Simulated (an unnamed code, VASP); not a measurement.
# Cross-check of Sn (linear Sn chain) between VASP and the unnamed code

Aim: how closely do two programs agree when they are given the same cell, functional and k mesh? The cell is taken from a series of runs on this material, whose earlier steps may have relaxed, scaled, displaced or heated it; both programs get it as it stands.

Main program and level: unnamed code; plane waves, with VASP 6.6.1 beside it; PBEsol.

## (1) The structure

The cell holds 1 atom: 1 Sn. Its edges and angles: a = 7.500 Å, b = 7.500 Å, c = 2.588 Å, α = 90.0°, β = 90.0°, γ = 90.0°. Vacuum lies along a and b. The structure's axis is c.

## (2) VASP: single point, PBEsol, pair 1

A single point takes one fixed geometry, so differences don't come from the geometry; what else differs is listed under the comparison.

Lines of VASP's logs that name or quote its potential files are left out.

INCAR

```
SYSTEM = Sn
PREC = Accurate
ENCUT = 500
EDIFF = 1E-06
NELM = 200
ISMEAR = -1
SIGMA = 0.05
LREAL = .FALSE.
ALGO = Normal
GGA = PS
NBANDS = 13
ISPIN = 2
MAGMOM = 0
LORBIT = 11
LWAVE = .FALSE.
LCHARG = .FALSE.
ISIF = 2
LASPH = .TRUE.
GGA_COMPAT = .FALSE.
```

POSCAR

```
Sn
1.0
    7.5000000000      0.0000000000      0.0000000000
    0.0000000000      7.5000000000      0.0000000000
    0.0000000000      0.0000000000      2.5876744261
Sn
1
Direct
    0.5000000000      0.5000000000      0.0000000000
```

KPOINTS

```
Automatic mesh
0
Gamma
1 1 31
0 0 0
```

Potentials, in the order of the species: Sn_d (PBE family, release 64).

Launch:

```sh
$ mpirun -np 1 vasp_std
```

Numbers of over 12 decimals in the logs are rounded to 6 here.

The program printed:

```text
[banner, memory and clock lines left out]
running    1 mpi-ranks, on    1 nodes
 distrk:  each k-point on    1 cores,    1 groups
 distr:  one band on    1 cores,    1 groups

 POSCAR found type information on POSCAR Sn
 POSCAR found :  1 types and       1 ions
|                                                                             |
|               ----> ADVICE to this user running VASP <----                  |
|                                                                             |
|     You enforced a specific xc type in the INCAR file but a different       |
|     [... a line on the potential file left out ...]
|     I HOPE YOU KNOW WHAT YOU ARE DOING!                                     |
|                                                                             |

 LDA part: xc-table for (Slater+PW92), standard interpolation
 POSCAR, INCAR and KPOINTS ok, starting setup
 FFT: planning ... GRIDC
 FFT: planning ... GRID_SOFT
 FFT: planning ... GRID
 WAVECAR not read
 entering main loop
       N       E                     dE             d eps       ncg     rms          rms(c)
DAV:   1     0.748430033754E+02    0.74843E+02   -0.67626E+03   856   0.883E+02
DAV:   2     0.252892092581E+01   -0.72314E+02   -0.69607E+02   903   0.209E+02
DAV:   3    -0.256645762191E+01   -0.50954E+01   -0.50346E+01   977   0.698E+01
DAV:   4    -0.272680765013E+01   -0.16035E+00   -0.16032E+00  1005   0.137E+01
DAV:   5    -0.273559853962E+01   -0.87909E-02   -0.87908E-02  1293   0.295E+00    0.199E+00
DAV:   6    -0.267515426076E+01    0.60444E-01   -0.32661E-02   877   0.171E+00    0.107E+00
DAV:   7    -0.264326343567E+01    0.31891E-01   -0.58670E-02   852   0.179E+00    0.109E-01
DAV:   8    -0.264352237097E+01   -0.25894E-03   -0.62859E-03  1088   0.607E-01    0.810E-02
DAV:   9    -0.264373173041E+01   -0.20936E-03   -0.44456E-04   876   0.128E-01    0.415E-02
DAV:  10    -0.264403948629E+01   -0.30776E-03   -0.46583E-05   832   0.516E-02    0.197E-02
DAV:  11    -0.264433310568E+01   -0.29362E-03   -0.30683E-05   852   0.344E-02    0.115E-02
DAV:  12    -0.264444347088E+01   -0.11037E-03   -0.28867E-05   852   0.284E-02    0.391E-03
DAV:  13    -0.264446098727E+01   -0.17516E-04   -0.17325E-06   857   0.117E-02    0.243E-03
DAV:  14    -0.264447734057E+01   -0.16353E-04   -0.10251E-06   852   0.695E-03    0.125E-03
DAV:  15    -0.264448003645E+01   -0.26959E-05   -0.28285E-07   576   0.435E-03    0.453E-04
DAV:  16    -0.264448009200E+01   -0.55546E-07   -0.37924E-08   636   0.137E-03
   1 F= -.26444801E+01 E0= -.26406307E+01  d E =-.769878E-02  mag=    -0.0000
```

From OUTCAR (step 2):

```text
ion  position               nearest neighbor table
   1  0.500  0.500  0.000-

  LATTYP: Found a simple tetragonal cell.
 ALAT       =     7.5000000000
 C/A-ratio  =     0.3450232568

 Subroutine GETGRP returns: Found 16 space group operations
 (whereof 16 operations were pure point group operations)

The static configuration has the point symmetry D_4h.

 Found     16 irreducible k-points:

   k-points           NKPTS =     16   k-points in BZ     NKDIM =     16   number of bands    NBANDS=     13

   dimension x,y,z NGX =    56 NGY =   56 NGZ =   20
   dimension x,y,z NGXF=   112 NGYF=  112 NGZF=   40

   ENCUT  =  500.0 eV  36.75 Ry    6.06 a.u.  13.67 13.67  4.72*2*pi/ulx,y,z

   NELECT =      14.0000    total number of electrons

 k-points in reciprocal lattice and weights: Automatic mesh
   0.00000000  0.00000000  0.00000000       0.032
   0.00000000  0.00000000  0.03225806       0.065
   0.00000000  0.00000000  0.06451613       0.065
   0.00000000  0.00000000  0.09677419       0.065
   0.00000000  0.00000000  0.12903226       0.065
   0.00000000  0.00000000  0.16129032       0.065
   0.00000000  0.00000000  0.19354839       0.065
   0.00000000  0.00000000  0.22580645       0.065
   0.00000000  0.00000000  0.25806452       0.065
[...]
0.00000000  0.00000000  0.45161290       0.065
   0.00000000  0.00000000  0.48387097       0.065

 average (electrostatic) potential at core
       1-108.8412

 E-fermi :  -2.2597

 spin component 1
 k-point     1 :       0.0000    0.0000    0.0000
  band No.  band energies     occupation
    ...
      4     -23.1654      1.00000
      5     -23.1654      1.00000
      6     -10.9954      1.00000
      7      -3.2923      1.00000
      8      -3.2923      1.00000
      9       0.9551      0.00000
     10       2.2774      0.00000
     11       3.5679      0.00000
     12       4.2608      0.00000
     13       4.2608      0.00000

 k-point     2 :       0.0000    0.0000    0.0323
  band No.  band energies     occupation
    ...
      4     -23.1708      1.00000
      5     -23.1708      1.00000
      6     -10.9727      1.00000
      7      -3.2644      1.00000
      8      -3.2644      1.00000
      9       0.9775      0.00000
     10       2.3002      0.00000
     11       3.5900      0.00000
     12       4.2849      0.00000
     13       4.2849      0.00000

 k-point     3 :       0.0000    0.0000    0.0645
  band No.  band energies     occupation
    ...
      4     -23.1870      1.00000
      5     -23.1870      1.00000
      6     -10.9046      1.00000
      7      -3.1810      1.00000
      8      -3.1810      1.00000
      9       1.0449      0.00000
     10       2.3686      0.00000
     11       3.6566      0.00000
     12       4.3571      0.00000
     13       4.3571      0.00000

 k-point     4 :       0.0000    0.0000    0.0968
  band No.  band energies     occupation
    ...
      4     -23.2132      1.00000
      5     -23.2132      1.00000
      6     -10.7903      1.00000
      7      -3.0428      1.00000
      8      -3.0428      1.00000
      9       1.1571      0.00000
     10       2.4826      0.00000
     11       3.7675      0.00000
     12       4.4773      0.00000
     13       4.4773      0.00000

 k-point     5 :       0.0000    0.0000    0.1290
  band No.  band energies     occupation
    ...
      4     -23.2481      1.00000
      5     -23.2481      1.00000
      6     -10.6292      1.00000
      7      -2.8511      0.99999
      8      -2.8511      0.99999
      9       1.3137      0.00000
     10       2.6423      0.00000
     11       3.9228      0.00000
     12       4.6453      0.00000
     13       4.6453      0.00000

 k-point     6 :       0.0000    0.0000    0.1613
  band No.  band energies     occupation
    ...
      4     -23.2901      1.00000
      5     -23.2901      1.00000
      6     -10.4198      1.00000
      7      -2.6075      0.99905
      8      -2.6075      0.99905
      9       1.5138      0.00000
     10       2.8476      0.00000
     11       4.1225      0.00000
     12       4.8606      0.00000
     13       4.8606      0.00000

  Total        0.2036370      0.2036370      2.4648523      0.0000000     -0.0000000     -0.0000000
  in kB        2.2414817      2.2414817     27.1312201      0.0000000     -0.0000000     -0.0000000
  external PRESSURE =      10.5380611 kB  Pullay stress =       0.0000000 kB

  energy-cutoff  :      500.00
  volume of cell :      145.56
      direct lattice vectors                 reciprocal lattice vectors
     7.500000000  0.000000000  0.000000000     0.133333333  0.000000000  0.000000000
     0.000000000  7.500000000  0.000000000     0.000000000  0.133333333  0.000000000
     0.000000000  0.000000000  2.587674426     0.000000000  0.000000000  0.386447379

 POSITION                                       TOTAL-FORCE (eV/Angst)
 -----------------------------------------------------------------------------------
      3.75000      3.75000      0.00000         0.000000      0.000000      0.000000
 -----------------------------------------------------------------------------------
    total drift:                                0.000000      0.000000      0.000000

  FREE ENERGIE OF THE ION-ELECTRON SYSTEM (eV)
  ---------------------------------------------------
  free  energy   TOTEN  =        -2.6444800920 eV

  energy  without entropy=       -2.6367813162  energy(sigma->0) =       -2.64063070

 total charge
# of ion       s       p       d       tot
------------------------------------------
    1        1.268   1.076   9.955  12.299

 magnetization (x)
# of ion       s       p       d       tot
------------------------------------------
    1        0.000   0.000   0.000   0.000

[... 3 further parts left out ...]
```

## (3) the unnamed code: single point, PBEsol, pair 1

The unnamed code runs on its default PAW (the set named soft_2) files.

The same cell, functional, mesh and smearing now go to the unnamed code, which takes its cutoff from its data sets.

input.yaml

```yaml
crystal:
  lattice:
    - [7.5, 0.0, 0.0]
    - [0.0, 7.5, 0.0]
    - [0.0, 0.0, 2.5876744261]
  atoms:
    - { symbol: Sn, position: [0.5, 0.5, 0.0], spin: 0.5 }
magnetization:
  spin_polarized: true
kpoints:
  mp_grid: { grid: [1, 1, 31] }
scf:
  occupations: { method: fermi_dirac, width: 0.05 }
hamiltonian:
  xc: pbesol
output:
  transmission:
    e_range: [-2, 2]
    de: 0.035
    kmesh: [1, 1]
    reduced_basis: true
    leads: [[0, 0]]
  stress: true
```

Launch:

```sh
$ dft run input.yaml --threads 4 --pin off --max-ram 8192MiB --backend cpu --events-out ev --progress --plain --runs-dir out
```

The program printed:

```text
Engine: dft, aarch64-unknown-linux-gnu
Pseudopotentials: kind: paw
Pseudopotential: Sn, paw, valence charge 14, recommended cutoff 420 eV (normal), Sn.paw
Functional definition: PBEsol
  exchange = pbesol_x
  correlation = pbesol_c
Crystal: 1 atoms, lattice volume = 145.557 Å³
Basis set: ecut = 420 eV, 2857 PW (Γ)
Bands: 12, of which v1, the nominal top of the filled ones, is band 7 counted from 1 (6 counted from 0)
Symmetry: 16 space group operations
Space group: P4/mmm (ITA 123), of the structure as read, at distance tolerance 5.3e-5 Å
Magnetic group: BNS 123.339 (UNI 999), of the structure as read, at distance tolerance 5.3e-5 Å
k-points: 16 of 31
Non-local potential: Sn, projectors of the file, l = 0: 2, l = 1: 2, l = 2: 2, l = 3: 2
PAW form: soft (Blöchl's): semilocal exchange-correlation on the pseudo side does not see the compensation charge
PAW frozen core: Sn, regenerated for the run's functional, and the local potential with it (the file was generated under x = pbe(κ = 0.804, μ = 0.219515), c = pbe(β = 0.066725))
PAW one-centre angular grid: Sn, 590 points (default); XC on 64 Gauss nodes
Initial density: superposition of atomic densities (neutral atoms: chi_scale 0, normalization atom)
Starting moments: Σ|m| = 0.5 μB on 1 of 1 site
Initial wavefunctions: pseudopotential atomic-orbital guess
Functional: x = pbesol(κ = 0.804, μ = 0.123457), c = pbesol(β = 0.046)
iter 1 solved again at ethr=1.33e-3 eV; its pass at ethr=3.10e-3 eV (dr2=1.86e-1 eV) is discarded
SCF iter   1: F=—  HF=-5948.207779 eV  |F-HF|=—  |Δ(HF+E_count)|=         —  Δρ=1.23e-2 (↑1.23e-2 ↓1.10e-2)  dr2=1.88e-1  dr2_m=1.57e-1  M=0.055 μB ∫|m|=0.055 μB  β_m=0.30  ethr=1.33e-3  ⟨swp⟩=1.0  Hψ=3469  notcnv=0
preconditioner: auto → none  [insulator: Δε(μ)=0.212 eV  Ē_g=8.998 eV  σ=0.050 eV  W_gap=0.52  n_scr=12 (ndim 8)  ℏωp=6.2 eV  f_vac=0.606  D(μ)=0.84/eV (n_scr^D=4)  ε∞_Penn≈1.5]
SCF iter   2: F=—  HF=-5948.172211 eV  |F-HF|=—  |Δ(HF+E_count)|=   3.56e-2  Δρ=8.41e-3 (↑8.41e-3 ↓7.81e-3)  dr2=6.54e-2  dr2_m=7.86e-2  M=0.046 μB ∫|m|=0.046 μB  β_m=0.30  ethr=1.33e-3  ⟨swp⟩=2.0  Hψ=482  notcnv=0
SCF iter   3: F=—  HF=-5948.155156 eV  |F-HF|=—  |Δ(HF+E_count)|=   1.71e-2  Δρ=5.59e-3 (↑5.30e-3 ↓5.59e-3)  dr2=8.37e-4  dr2_m=3.93e-2  M=0.038 μB ∫|m|=0.038 μB  β_m=0.30  ethr=4.67e-4  ⟨swp⟩=2.8  Hψ=702  notcnv=0
SCF iter   4: F=—  HF=-5948.158986 eV  |F-HF|=—  |Δ(HF+E_count)|=   3.83e-3  Δρ=3.91e-3 (↑3.77e-3 ↓3.91e-3)  dr2=1.59e-4  dr2_m=1.96e-2  M=0.032 μB ∫|m|=0.032 μB  β_m=0.30  ethr=5.98e-6  ⟨swp⟩=2.3  Hψ=710  notcnv=0
SCF iter   5: F=—  HF=-5948.160984 eV  |F-HF|=—  |Δ(HF+E_count)|=   2.00e-3  Δρ=2.73e-3 (↑2.70e-3 ↓2.73e-3)  dr2=2.71e-6  dr2_m=9.83e-3  M=0.026 μB ∫|m|=0.026 μB  β_m=0.30  ethr=1.14e-6  ⟨swp⟩=2.6  Hψ=544  notcnv=0
SCF iter   6: F=—  HF=-5948.161990 eV  |F-HF|=—  |Δ(HF+E_count)|=   1.01e-3  Δρ=1.92e-3 (↑1.92e-3 ↓1.92e-3)  dr2=2.69e-7  dr2_m=4.93e-3  M=0.022 μB ∫|m|=0.022 μB  β_m=0.30  ethr=1.93e-8  ⟨swp⟩=2.2  Hψ=624  notcnv=0
SCF iter   7: F=—  HF=-5948.162519 eV  |F-HF|=—  |Δ(HF+E_count)|=   5.28e-4  Δρ=1.36e-3 (↑1.36e-3 ↓1.36e-3)  dr2=2.05e-8  dr2_m=2.48e-3  M=0.018 μB ∫|m|=0.018 μB  β_m=0.30  ethr=7.14e-10  ⟨swp⟩=7.3  Hψ=2211  notcnv=0
Mixer restart at iter 7: flushing history
spin-set hold released at iteration 7 (site moments contracting): the magnetisation degrees of freedom join the quasi-Newton model from the next iteration; the mixer history was flushed
SCF iter   8: F=—  HF=-5948.162800 eV  |F-HF|=—  |Δ(HF+E_count)|=   2.81e-4  Δρ=9.67e-4 (↑9.67e-4 ↓9.66e-4)  dr2=8.78e-9  dr2_m=1.25e-3  M=0.015 μB ∫|m|=0.015 μB  β_m=0.65  ethr=1.47e-10  ⟨swp⟩=7.0  Hψ=2097  notcnv=0
SCF iter   9: F=—  HF=-5948.163144 eV  |F-HF|=—  |Δ(HF+E_count)|=   3.44e-4  Δρ=4.27e-5 (↑4.26e-5 ↓4.27e-5)  dr2=9.94e-10  dr2_m=2.43e-6  M=0.005 μB ∫|m|=0.005 μB  β_m=0.82  ethr=6.27e-11  ⟨swp⟩=8.2  Hψ=2144  notcnv=0
SCF iter  10: F=—  HF=-5948.163154 eV  |F-HF|=—  |Δ(HF+E_count)|=   1.04e-5  Δρ=2.25e-5 (↑2.25e-5 ↓2.24e-5)  dr2=3.37e-10  dr2_m=6.74e-7  M=0.002 μB ∫|m|=0.003 μB  β_m=0.91  ethr=7.10e-12  ⟨swp⟩=7.1  Hψ=1895  notcnv=0
SCF iter  11: F=—  HF=-5948.163158 eV  |F-HF|=—  |Δ(HF+E_count)|=   4.24e-6  Δρ=1.51e-6 (↑1.47e-6 ↓1.51e-6)  dr2=2.91e-9  dr2_m=2.34e-9  M=0.000 μB ∫|m|=0.000 μB  β_m=0.95  ethr=2.41e-12  ⟨swp⟩=7.2  Hψ=1912  notcnv=0
SCF iter  12: F=—  HF=-5948.163158 eV  |F-HF|=—  |Δ(HF+E_count)|=   1.69e-8  Δρ=6.93e-7 (↑6.69e-7 ↓6.93e-7)  dr2=2.68e-9  dr2_m=4.32e-11  M=0.000 μB ∫|m|=0.000 μB  β_m=0.76  ethr=2.41e-12  ⟨swp⟩=4.0  Hψ=1012  notcnv=0
SCF iter  13: F=-5948.163158 eV  HF=-5948.163158 eV  |F-HF|=2.91e-11  |Δ(HF+E_count)|=   1.41e-9  Δρ=8.71e-8 (↑8.71e-8 ↓8.59e-8)  dr2=2.02e-13  dr2_m=9.95e-12  M=0.000 μB ∫|m|=0.000 μB  ethr=2.41e-12  ⟨swp⟩=3.0  Hψ=964  notcnv=0
SCF 1 converged in 13 iterations: F = -5948.163158 eV  dr2 = 2.02e-13
  greatest PAW one-centre occupation: 0.992 electrons in one spin orbital (limit 2), on the Sn atom at site 0 (counted from 0), in its partial waves of l = 2
WARN: the starting moments were not kept: the SCF closed with an absolute magnetisation of 5.6e-6 μB, where they sum to 0.5 μB in size (1 site). That is at most 0.1 of that sum. Measured as dr2_m measures the in/out step, that magnetisation stands 1.9e-12 eV from none, at or under the dr2_threshold of 1.0e-7 eV: it is no larger than a step whose dr2_m would equal this threshold. The system may hold no moment; this SC [...]
transmission: 8 of 48 steps passed
transmission: 12 of 48 steps passed
[...]
transmission: 48 of 48 steps passed
SCF converged after 13 iterations
Magnetization: 0.0000 μB (7.0000 up, 7.0000 down)
Absolute magnetization: 0.0000 μB (∫|ρ↑−ρ↓|, with the PAW one-centre terms)
Spin contamination: 0.0000 ħ² per cell (⟨S²⟩ above its minimum at these occupations)
Per-site moments (μB) at R_I (Å): [(5.542175039581711e-7, 1.067416)]
Free energy (F): -5948.163158 eV
Harris-Foulkes:  -5948.163158 eV  (|F-HF|=2.91e-11)
Internal energy: -5948.155462 eV  (E = F + TS)
E sigma→0 (E₀):  -5948.159310 eV
Entropy (-TS):   -0.007696 eV (-7.696 meV/atom)
Fermi energy:    -1.743638 eV
--- Per-component energies (eV) ---
  E_band       = -251.646484
  E_kinetic    = 187.050107
  E_local      = -2575.108647  (includes V_loc(G=0)·N_el)
  E_nonlocal   = -30.649745
  E_hartree    = 1307.817519
  E_xc         = -378.448669
  E_vxc        = -95.668309  (∫ρ·V_xc dr)
  E_paw        = -4063.923835  (= ΣΔE_a)
  E_vpaw       = -352.904959  (= ΣTr[D̂ρ^β])
  E_aug_tail   = -0.000000  (compensation charges beyond the density's cutoff)
  E_ewald      = -395.177032
  E_core_change = 0.284840  (= ΣΔE_core)
  E_smearing   = -0.007696  (= −TS)
  E_closure    = 0.000000  (closes the sum)
  Σ components = -5948.163158   (vs F -5948.163158, Δ=0.00e0)
--- Stress (GPa, compression-positive) ---
        0.237261       0.000000       0.000000
        0.000000       0.237261       0.000000
        0.000000       0.000000       2.757893
  P = ⅓ Tr σ = 1.0775 GPa (10.775 kbar)
--- Band table (eV; the first three rows and the last of 32) ---
  k-point 0 ↑: bands = [... 3 lower, -22.6923, -22.6923, -10.4820, -2.7760, -2.7760, 1.4709, 2.7943, 4.0822, ... 1 higher]
  k-point 1 ↑: bands = [... 3 lower, -22.6977, -22.6977, -10.4593, -2.7482, -2.7482, 1.4934, 2.8171, 4.1044, ... 1 higher]
  k-point 2 ↑: bands = [... 3 lower, -22.7139, -22.7139, -10.3912, -2.6648, -2.6648, 1.5608, 2.8855, 4.1709, ... 1 higher]
  k-point 15 ↓: bands = [... 3 lower, -22.8507, -22.4370, -4.8567, -3.9095, 2.0160, 2.0160, 5.2761, 5.2761, ... 1 higher]
--- Transmission ---
  basis      : 497 plane waves across, 4 finite elements along
  points     : 1, standing for a mesh of 1 x 1
  filling    : by the input's occupations and mesh, since the crystals that have channels conduct as metals do. If one of these is a semiconductor, that mesh has misplaced its level
  energies   : 115 from -2.000000 to 1.990000 eV about the Fermi level, 0.035000 eV apart; the leads are filled to 0.000000 eV, and channels, transmission and decay are at -0.005000 eV
  crystal 0  : Sn1, at the sites [0, 0], period 2.5877 Å: whole cells are its period
    offset         : up to 0.0000 Å between an atom of the period and one for which it stands
    filled         : 39.3 meV under the level at which it is neutral
    channels       : 3.000000e0 up, 3.000000e0 down
    conductance    : 4.1323e14 S/m² at 300 K; may be off by some 0.0 % by where its bands' edges are placed, 0.0 % from the distance to neutral
```

It took 23 s on 4 threads of Arm Neoverse V1, shared host.

Reading the cycles: dr2 is the Hartree energy of the density residual (eV), the measure of convergence; HF is the Harris–Foulkes estimate of the energy, which meets the free energy F at convergence.

## (4) Comparison

Known differences besides the potentials themselves: the cutoff is 420 eV in the unnamed code and 500 eV in VASP; the unnamed code makes its cores anew for this functional, VASP keeps those of its PBE data sets. Total energies have different zeros and are not compared.

The two programs side by side:

```tsv
quantity	unnamed code	VASP	difference
pressure (GPa)	1.08	1.05	+0.02
```

(Part 1 of 2 ends here.)

[Lines on the potential files, build, host, timing and source positions are cut from VASP's logs without a mark.]

[Logs are printed without paths, hosts, clocks, repeated set-up lines and the standing remarks that a program may print on its own settings, such as how far it seeks lower states.]

[Hosts, paths, dates, database ids (printed as entryN), source tags and the programs' standing remarks are cut or masked in the printed files.]

[VASP runs that did not converge can be left out without a line of their own.]
